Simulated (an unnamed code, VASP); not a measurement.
# Co2Ru (Co-Ru-Co stack, (111) layers) in two plane-wave programs, part 2 of 2

One calculation is typed for both programs; each brings its own data sets. How far apart do they land? The structure shown is the end of the unnamed-code relaxation below.

VASP 6.6.1 and the unnamed code.

So far: Set-up; the unnamed code: relaxation, LDA.

In doubt: warnings of the run leave room for a lower electronic state (step 2), so energies may not be the lowest and differences between runs may mislead.

**3. VASP: single point, LDA**

Level of this step: LDA, spin-polarised from a ferromagnetic start; plane waves and PAW (Co, Ru_pv) (VASP).

The same cell, functional (in two slightly different forms), mesh and smearing now go to VASP, with its own data sets.

Lines of VASP's logs that name or quote its potential files are left out.

INCAR

```
SYSTEM = Co2Ru
PREC = Accurate
ENCUT = 520
EDIFF = 1E-06
NELM = 200
ISMEAR = 0
SIGMA = 0.1
LREAL = .FALSE.
ALGO = Normal
GGA = PW92
NBANDS = 25
ISPIN = 2
MAGMOM = 1.13 1.13 0.11
LASPH = .TRUE.
LMAXMIX = 4
LORBIT = 11
LWAVE = .FALSE.
LCHARG = .FALSE.
ISIF = 2
LDIPOL = .TRUE.
IDIPOL = 3
DIPOL = 0.5 0.5 0.236
LVHAR = .TRUE.
GGA_COMPAT = .FALSE.
NELMDL = -8
KPAR = 2
```

POSCAR

```
Co2Ru
1.0
    2.5081182204      0.0000000000      0.0000000000
   -1.2540591102      2.1720940945      0.0000000000
    0.0000000000      0.0000000000     32.5290788497
Co Ru
2 1
Direct
    1.0000000000      0.0000000000      0.1743939031
    0.6666666666      0.3333333334      0.2979385620
    0.3333333333      0.6666666667      0.2361662325
```

KPOINTS

```
Automatic mesh
0
Gamma
15 15 1
0 0 0
```

Potentials, in the order of the species: Co and Ru_pv (LDA family, release 64).

Run with:

```sh
mpirun -np 2 vasp_std
```

Numbers of over 12 decimals in the logs are rounded to 6 here.

The program printed:

```text
[banner, memory and clock lines left out]
running    2 mpi-ranks, on    1 nodes
 distrk:  each k-point on    1 cores,    2 groups
 distr:  one band on    1 cores,    1 groups

 POSCAR found type information on POSCAR CoRu
 POSCAR found :  2 types and       3 ions
|                                                                             |
|               ----> ADVICE to this user running VASP <----                  |
|                                                                             |
|     You enforced a specific xc type in the INCAR file but a different       |
|     [... a line on the potential file left out ...]
|     I HOPE YOU KNOW WHAT YOU ARE DOING!                                     |
|                                                                             |

 LDA part: xc-table for (Slater(with rela. corr.)+PW92), standard interpolation
 POSCAR, INCAR and KPOINTS ok, starting setup
 FFT: planning ... GRIDC
 FFT: planning ... GRID_SOFT
 FFT: planning ... GRID
 WAVECAR not read
 entering main loop
       N       E                     dE             d eps       ncg     rms          rms(c)
DAV:   1     0.231582303133E+03    0.23158E+03   -0.15311E+04  3276   0.109E+03
DAV:   2    -0.164146143908E+02   -0.24800E+03   -0.23391E+03  2815   0.295E+02
DAV:   3    -0.276886867424E+02   -0.11274E+02   -0.10583E+02  3270   0.801E+01
DAV:   4    -0.279524804769E+02   -0.26379E+00   -0.26220E+00  3502   0.119E+01
DAV:   5    -0.279613687888E+02   -0.88883E-02   -0.88875E-02  4063   0.173E+00
DAV:   6    -0.279616440126E+02   -0.27522E-03   -0.27522E-03  3715   0.258E-01
DAV:   7    -0.279616506825E+02   -0.66699E-05   -0.66700E-05  4177   0.376E-02
DAV:   8    -0.279616508768E+02   -0.19438E-06   -0.19457E-06  2770   0.553E-03    0.252E+01
DAV:   9    -0.458212185185E+02   -0.17860E+02   -0.72520E+01  3251   0.129E+02    0.428E+01
DAV:  10    -0.245257864874E+02    0.21295E+02   -0.25718E+01  3236   0.907E+01    0.563E+00
DAV:  11    -0.245116611436E+02    0.14125E-01   -0.30045E+00  3271   0.139E+01    0.377E+00
DAV:  12    -0.245255189626E+02   -0.13858E-01   -0.11424E+00  3941   0.122E+01    0.444E+00
DAV:  13    -0.243966945777E+02    0.12882E+00   -0.22293E-01  3580   0.718E+00    0.138E+00
DAV:  14    -0.244066900163E+02   -0.99954E-02   -0.26602E-02  3801   0.142E+00    0.826E-01
[...]
DAV:  30    -0.244243761384E+02   -0.16074E-04   -0.14772E-06  2172   0.112E-02    0.933E-03
DAV:  31    -0.244243929024E+02   -0.16764E-04   -0.14442E-06  2175   0.915E-03    0.142E-03
DAV:  32    -0.244244006673E+02   -0.77649E-05   -0.49914E-07  2138   0.460E-03    0.351E-03
DAV:  33    -0.244244072261E+02   -0.65588E-05   -0.37179E-07  2070   0.268E-03    0.404E-03
DAV:  34    -0.244244099225E+02   -0.26964E-05   -0.13263E-07  2148   0.180E-03    0.271E-03
DAV:  35    -0.244244110401E+02   -0.11176E-05   -0.35942E-08  2019   0.146E-03    0.147E-03
DAV:  36    -0.244244120553E+02   -0.10152E-05   -0.23801E-08  1958   0.832E-04    0.595E-04
DAV:  37    -0.244244125509E+02   -0.49559E-06   -0.95024E-09  1927   0.406E-04
   1 F= -.24424413E+02 E0= -.24414378E+02  d E =-.200684E-01  mag=     2.2927
```

From OUTCAR (step 3):

```text
ion  position               nearest neighbor table
   1  0.000  0.000  0.174-   3 2.48   3 2.48   3 2.48
   2  0.667  0.333  0.298-   3 2.48   3 2.48   3 2.48
   3  0.333  0.667  0.236-   1 2.48   1 2.48   1 2.48   2 2.48   2 2.48   2 2.48

  LATTYP: Found a hexagonal cell.
 ALAT       =     2.5081182204
 C/A-ratio  =    12.9695157848

 Subroutine GETGRP returns: Found 12 space group operations
 (whereof  6 operations were pure point group operations)

The static configuration has the point symmetry C_3v.
 The point group associated with its full space group is D_3d.

 Found     27 irreducible k-points:

   k-points           NKPTS =     27   k-points in BZ     NKDIM =     27   number of bands    NBANDS=     25

   dimension x,y,z NGX =    20 NGY =   20 NGZ =  250
   dimension x,y,z NGXF=    40 NGYF=   40 NGZF=  500

   ENCUT  =  520.0 eV  38.22 Ry    6.18 a.u.   4.66  4.66 60.48*2*pi/ulx,y,z

   NELECT =      32.0000    total number of electrons

 k-points in reciprocal lattice and weights: Automatic mesh
   0.00000000  0.00000000  0.00000000       0.004
   0.06666667  0.00000000  0.00000000       0.027
   0.13333333 -0.00000000  0.00000000       0.027
   0.20000000 -0.00000000  0.00000000       0.027
   0.26666667 -0.00000000  0.00000000       0.027
   0.33333333  0.00000000  0.00000000       0.027
   0.40000000 -0.00000000  0.00000000       0.027
   0.46666667 -0.00000000  0.00000000       0.027
   0.06666667  0.06666667  0.00000000       0.027
[...]
0.33333333  0.26666667  0.00000000       0.053
   0.33333333  0.33333333  0.00000000       0.009

 dipolmoment           0.000000      0.000000     -0.000001 electrons x Angstroem

 average (electrostatic) potential at core
       1 -90.0427       2 -90.0428       3 -82.3281

 E-fermi :  -2.0265

 spin component 1
 k-point     1 :       0.0000    0.0000    0.0000
  band No.  band energies     occupation
    ...
     15      -2.8534      1.00000
     16      -2.8534      1.00000
     17      -2.8186      1.00000
     18      -2.8186      1.00000
     19      -2.8017      1.00000
     20      -1.3779      0.00000
     21      -1.0981      0.00000
     22      -1.0981      0.00000
     23       2.9778      0.00000
     24       3.1193      0.00000
    ...

 k-point     2 :       0.0667    0.0000    0.0000
  band No.  band energies     occupation
    ...
     15      -3.3312      1.00000
     16      -2.9469      1.00000
     17      -2.9229      1.00000
     18      -2.7596      1.00000
     19      -2.2708      0.99972
     20      -1.9835      0.27138
     21      -1.1091      0.00000
     22      -0.2090      0.00000
     23       3.1161      0.00000
     24       3.2761      0.00000
    ...

 k-point     3 :       0.1333   -0.0000    0.0000
  band No.  band energies     occupation
    ...
     15      -3.6820      1.00000
     16      -3.2574      1.00000
     17      -3.0656      1.00000
     18      -2.6965      1.00000
     19      -2.3752      1.00000
     20      -1.4630      0.00000
     21      -1.1410      0.00000
     22       0.8664      0.00000
     23       3.5287      0.00000
     24       3.7422      0.00000
    ...

 k-point     4 :       0.2000   -0.0000    0.0000
  band No.  band energies     occupation
    ...
     15      -3.4762      1.00000
     16      -3.4157      1.00000
     17      -3.1094      1.00000
     18      -2.5324      1.00000
     19      -2.3185      0.99998
     20      -1.1905      0.00000
     21      -0.6389      0.00000
     22       1.9569      0.00000
     23       4.2087      0.00000
     24       4.5015      0.00000
    ...

 k-point     5 :       0.2667   -0.0000    0.0000
  band No.  band energies     occupation
    ...
     14      -3.3198      1.00000
     15      -3.0965      1.00000
     16      -3.0472      1.00000
     17      -3.0061      1.00000
     18      -2.0859      0.79957
     19      -1.9810      0.25979
     20      -1.2481      0.00000
     21       0.3051      0.00000
     22       3.0817      0.00000
     23       5.1419      0.00000
    ...

 k-point     6 :       0.3333    0.0000    0.0000
  band No.  band energies     occupation
    ...
     13      -3.4710      1.00000
     14      -3.1954      1.00000
     15      -2.7137      1.00000
     16      -2.6717      1.00000
     17      -2.2684      0.99969
     18      -1.5811      0.00000
     19      -1.3661      0.00000
     20      -0.9846      0.00000
     21       1.3643      0.00000
     22       4.2529      0.00000
    ...

  Total        0.0941414      0.0941414     -0.0627112      0.0000000      0.0000000      0.0000000
  in kB        0.8511240      0.8511240     -0.5669660      0.0000000      0.0000000      0.0000000
  external PRESSURE =       0.3784274 kB  Pullay stress =       0.0000000 kB

  energy-cutoff  :      520.00
  volume of cell :      177.21
      direct lattice vectors                 reciprocal lattice vectors
     2.508118220  0.000000000  0.000000000     0.398705289  0.230192606  0.000000000
    -1.254059110  2.172094094  0.000000000     0.000000000  0.460385212  0.000000000
     0.000000000  0.000000000 32.529078850     0.000000000  0.000000000  0.030741725

 POSITION                                       TOTAL-FORCE (eV/Angst)
 -----------------------------------------------------------------------------------
      0.00000      0.00000      5.67287        -0.000000      0.000000      0.011301
      1.25406      0.72403      9.69167         0.000000     -0.000000     -0.011301
     -0.00000      1.44806      7.68227        -0.000000     -0.000000     -0.000000
 -----------------------------------------------------------------------------------
    total drift:                                0.000000     -0.000000     -0.000098

  FREE ENERGIE OF THE ION-ELECTRON SYSTEM (eV)
  ---------------------------------------------------
  free  energy   TOTEN  =       -24.4244125509 eV

  energy  without entropy=      -24.4043441461  energy(sigma->0) =      -24.41437835

 vacuum level on the upper side and lower side of the slab         3.295         3.295

 total charge
# of ion       s       p       d       tot
------------------------------------------
    1        0.485   0.429   7.321   8.235
    2        0.485   0.429   7.321   8.235
    3        0.466   6.387   6.106  12.960
--------------------------------------------------
tot          1.437   7.246  20.748  29.430

 magnetization (x)
# of ion       s       p       d       tot
------------------------------------------
    1       -0.005  -0.007   1.097   1.085
    2       -0.005  -0.007   1.097   1.085
    3       -0.005  -0.013   0.122   0.105
--------------------------------------------------
tot         -0.015  -0.027   2.316   2.274

[... 6 further parts left out ...]
```

The magnetic state follows from one typed start and may not be the lowest.

**4. Differences**

Known differences besides the potentials themselves: VASP starts from the moments at which the unnamed code ended; the unnamed code cuts the interaction across the vacuum, VASP repeats the sheet with a dipole correction (LDIPOL); the data sets hold 50 valence electrons in the unnamed code (on its PAW soft_1 files) and 32 in VASP; the cutoff is 420 eV in the unnamed code and 520 eV in VASP; VASP's log shows a relativistic correction to its local exchange, the unnamed code's none; site moments are counted in spheres of each program's own size. Total energies have different zeros and are not compared.

The two programs side by side:

| quantity | unnamed code | VASP | difference |
| --- | --- | --- | --- |
| total moment (μB) | 2.34 | 2.29 | +0.05 |
| moment on Co1 (μB) | 1.12 | 1.08 | +0.04 |
| moment on Co2 (μB) | 1.12 | 1.08 | +0.04 |
| moment on Ru3 (μB) | 0.11 | 0.10 | +0.01 |

The largest component of a force difference here is 11 meV/Å. Where the cell holds vacuum, a pressure given here is an average over it and none of the material.

**5. Summary of results**

```json
{
 "difference in total moment (single point, LDA)": "0.047 μB"
}
```

**Reading.** The difference in total moment is 0.047 μB (single point, LDA). The data sets hold unlike numbers of valence electrons (50 in the unnamed code and 32 in VASP), so part of the differences may come from the potentials. How closely two codes agree says nothing of how well the functional describes the real material.

[Lines on the potential files, build, host, timing and source positions are cut from VASP's logs without a mark.]

[Logs are printed without paths, hosts, clocks, repeated set-up lines and the standing remarks that a program may print on its own settings, such as how far it seeks lower states.]

[Hosts, paths, dates, database ids (printed as entryN), source tags and the programs' standing remarks are cut or masked in the printed files.]

[VASP runs that did not converge can be left out without a line of their own.]
